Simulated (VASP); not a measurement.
Calculation: PBEsol GGA, VASP's PBE PAW potentials (set 64) (plane waves; VASP 6.6.1).

VASP input:

INCAR:
```
LREAL  =  .FALSE.   ! projection in real space or not
ENCUT  =  300
NELM  =  100   ! most electronic steps
PREC  =  Accurate
GGA  =  PS
LWAVE  =  .FALSE.
SIGMA  =  0.1
ISMEAR  =  -1   ! Fermi-Dirac
ISPIN  =  2   ! spin-polarised
EDIFF  =  1E-6
LASPH  =  .TRUE.   ! aspherical one-centre terms
SYSTEM  =  MnZn3
LMAXMIX  =  4   ! l cut-off of mixed one-centre charges
LORBIT  =  11
ISIF  =  2
LCHARG  =  .FALSE.
ALGO  =  Normal   ! blocked Davidson
```

**POSCAR**
```
MnZn3
1.0
  3.6517020000   0.0000000000   0.0000000000
  0.0000000000   3.6517020000   0.0000000000
  0.0000000000   0.0000000000   3.6517020000
Mn Zn
1 3
Cartesian
  0.0000000000   0.0000000000   0.0000000000
  0.0000000000   1.8258510000   1.8258510000
  1.8258510000   0.0000000000   1.8258510000
  1.8258510000   1.8258510000   0.0000000000
```

**KPOINTS**
```
Automatic mesh
0
Gamma
6 6 6
0 0 0
```

POTCAR, in this order: Mn_pv Zn (PBE.64 set). Program: vasp_std. The INCAR's line for the spin-polarised start is left out here.

What VASP printed:

### OUTCAR
```
 ion  position               nearest neighbor table
   1  0.000  0.000  0.000-   2 2.58   3 2.58   4 2.58   2 2.58   3 2.58   2 2.58   4 2.58   2 2.58
                             3 2.58   4 2.58   3 2.58   4 2.58
   2  0.000  0.500  0.500-   1 2.58   3 2.58   4 2.58   1 2.58   4 2.58   1 2.58   3 2.58   1 2.58
                             3 2.58   4 2.58   4 2.58   3 2.58
   3  0.500  0.000  0.500-   1 2.58   2 2.58   4 2.58   1 2.58   4 2.58   2 2.58   4 2.58   4 2.58
                             1 2.58   2 2.58   1 2.58   2 2.58
   4  0.500  0.500  0.000-   1 2.58   2 2.58   3 2.58   2 2.58   3 2.58   1 2.58   3 2.58   3 2.58
                             1 2.58   2 2.58   2 2.58   1 2.58
  LATTYP: Found a simple cubic cell.
 ALAT       =     3.6517020000
 Subroutine PRICEL returns:
 Original cell was already a primitive cell.
 Subroutine GETGRP returns: Found 48 space group operations
The static configuration has the point symmetry O_h .
The dynamic configuration has the point symmetry O_h .
The overall configuration has the point symmetry O_h .
 Subroutine INISYM returns: Found 48 space group operations
 Subroutine IBZKPT returns following result:
 Found     20 irreducible k-points:

 Following reciprocal coordinates:
            Coordinates               Weight
  0.000000  0.000000  0.000000      1.000000
  0.166667  0.000000  0.000000      6.000000
...
```

File OSZICAR:
```
       N       E                     dE             d eps       ncg     rms          rms(c)
DAV:   1     0.264589687526E+03    0.26459E+03   -0.18086E+04  2904   0.171E+03
DAV:   2    -0.477073694591E+00   -0.26507E+03   -0.25548E+03  2515   0.366E+02
DAV:   3    -0.156220544139E+02   -0.15145E+02   -0.14994E+02  2697   0.103E+02
DAV:   4    -0.157820661938E+02   -0.16001E+00   -0.15987E+00  2655   0.112E+01
DAV:   5    -0.157839968756E+02   -0.19307E-02   -0.19306E-02  2690   0.975E-01    0.159E+01
DAV:   6    -0.160155699032E+02   -0.23157E+00   -0.12064E+01  2522   0.405E+01    0.142E+01
DAV:   7    -0.146524438780E+02    0.13631E+01   -0.56997E+00  2657   0.331E+01    0.757E+00
DAV:   8    -0.144764946755E+02    0.17595E+00   -0.75019E-01  2557   0.103E+01    0.223E+00
DAV:   9    -0.144580814432E+02    0.18413E-01   -0.51569E-02  2589   0.220E+00    0.950E-01
DAV:  10    -0.144620482090E+02   -0.39668E-02   -0.82077E-03  2613   0.817E-01    0.313E-01
DAV:  11    -0.144624498048E+02   -0.40160E-03   -0.54059E-04  2694   0.227E-01    0.158E-01
DAV:  12    -0.144626458302E+02   -0.19603E-03   -0.55101E-04  2685   0.174E-01    0.897E-02
DAV:  13    -0.144626972110E+02   -0.51381E-04   -0.11315E-04  2644   0.845E-02    0.422E-02
DAV:  14    -0.144627034004E+02   -0.61894E-05   -0.14061E-05  2563   0.298E-02    0.169E-02
DAV:  15    -0.144627053052E+02   -0.19048E-05   -0.20241E-06  2205   0.132E-02    0.416E-03
DAV:  16    -0.144627056566E+02   -0.35143E-06   -0.31258E-07  1338   0.434E-03
   1 F= -.14462706E+02 E0= -.14428297E+02  d E =-.688179E-01  mag=     1.9394
```

File OUTCAR:
```
------------------------ aborting loop because EDIFF is reached ----------------------------------------
  FORCE on cell =-STRESS in cart. coord.  units (eV):
  Direction    XX          YY          ZZ          XY          YZ          ZX
  --------------------------------------------------------------------------------------
  Total        2.4134220      2.4134220      2.4134220     -0.0000000     -0.0000000      0.0000000
  in kB       79.4068319     79.4068319     79.4068319     -0.0000000     -0.0000000      0.0000000
  external PRESSURE =      79.4068319 kB  Pullay stress =       0.0000000 kB
  volume of cell :       48.70
      direct lattice vectors                 reciprocal lattice vectors
     3.651702000  0.000000000  0.000000000     0.273844908  0.000000000  0.000000000
     0.000000000  3.651702000  0.000000000     0.000000000  0.273844908  0.000000000
     0.000000000  0.000000000  3.651702000     0.000000000  0.000000000  0.273844908
 POSITION                                       TOTAL-FORCE (eV/Angst)
 -----------------------------------------------------------------------------------
      0.00000      0.00000      0.00000         0.000000      0.000000      0.000000
      0.00000      1.82585      1.82585         0.000000      0.000000      0.000000
      1.82585      0.00000      1.82585         0.000000      0.000000      0.000000
      1.82585      1.82585      0.00000         0.000000      0.000000      0.000000
 -----------------------------------------------------------------------------------
    total drift:                                0.000000     -0.000000     -0.000000
  FREE ENERGIE OF THE ION-ELECTRON SYSTEM (eV)
  ---------------------------------------------------
  free  energy   TOTEN  =       -14.4627056566 eV

  energy  without entropy=      -14.3938877687  energy(sigma->0) =      -14.42829671

 total charge

# of ion       s       p       d       tot
------------------------------------------
    1        0.285   6.267   5.205  11.757
    2        0.639   0.634   9.727  10.999
    3        0.639   0.634   9.727  10.999
    4        0.639   0.634   9.727  10.999
--------------------------------------------------
tot          2.202   8.168  34.385  44.755

 magnetization (x)

# of ion       s       p       d       tot
------------------------------------------
    1        0.019   0.003   2.143   2.165
    2       -0.025  -0.041   0.002  -0.065
    3       -0.025  -0.041   0.002  -0.065
    4       -0.025  -0.041   0.002  -0.065
--------------------------------------------------
tot         -0.058  -0.121   2.148   1.970
```
(Selected blocks of OUTCAR.)

At this cut-off the stress carries a Pulay error, which pulls relaxed volumes low. The run has a spin-polarised start. Other spin orders were not tried in this run.

The structure comes from a computed database's MnZn3 entry (Pm-3m); how it stands against other phases isn't given here. The cell was not relaxed at this level, and its lattice was scaled by 0.98 from the database entry's on purpose, which makes its volume 5.9 % smaller.
